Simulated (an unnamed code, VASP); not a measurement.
**Two plane-wave programs on BiBF2**

```xyz
4
Lattice="4.0843 0.0000 0.0000 -2.0422 3.5371 0.0000 0.0000 0.0000 32.0000" Properties=species:S:1:pos:R:3 pbc="T T T"
B     0.0000    2.3581   16.3337
Bi    2.0422    1.1790   15.6667
F     0.0000    2.3581   17.7104
F     2.0422    1.1790   13.6492
```

The cell was built by a generator and needn't be a form met in nature.

Alike in both runs: functional PBE; dispersion D3(BJ); k mesh 12 × 12 × 1; occupations gaussian, width 0.01 eV; no spin polarisation.

The unnamed code relaxed the structure, and its values are those at the end. VASP's run is a single point on that final structure, the one shown.

|  | VASP | unnamed code |
| --- | --- | --- |
| version | VASP 6.6.1 | unnamed code |
| potentials or method | VASP PAW PBE potentials, release 64 (B, Bi_d, F) | scalar-relativistic, plane waves, PAW |
| plane-wave cutoff (eV) | 520 | 420 |
| valence electrons in the cell | 32 | 32 |

The unnamed code gave:

```
gap on the k mesh at the Fermi level (eV) : 0.12
least direct gap on the mesh (eV)         : 0.12
rms of the force components (eV/Å)        : 0.000
```

Task: Estimate VASP's values.

Result: gap on the k mesh at the Fermi level (eV): 0.11; least direct gap on the mesh (eV): 0.11; rms of the force components (eV/Å): 0.107.

Caveats: spin-orbit coupling is left out, which as a rule narrows the gap of such compounds by several tenths of an eV. As with any semilocal functional, this PBE gap is likely too small.

Run times:

- unnamed code: 105 s of wall time on 1 thread of an Arm Neoverse V1, started by `dft run input.yaml --threads 1 --pin off --max-ram 3072MiB --backend cpu --events-out ev --progress --plain --runs-dir out`.

Each time is that of a single run on a host shared with other jobs, which can slow it. The unnamed code's time covers its whole relaxation, of 5 steps. The unnamed code was a development build. These times show the scale of the cost.
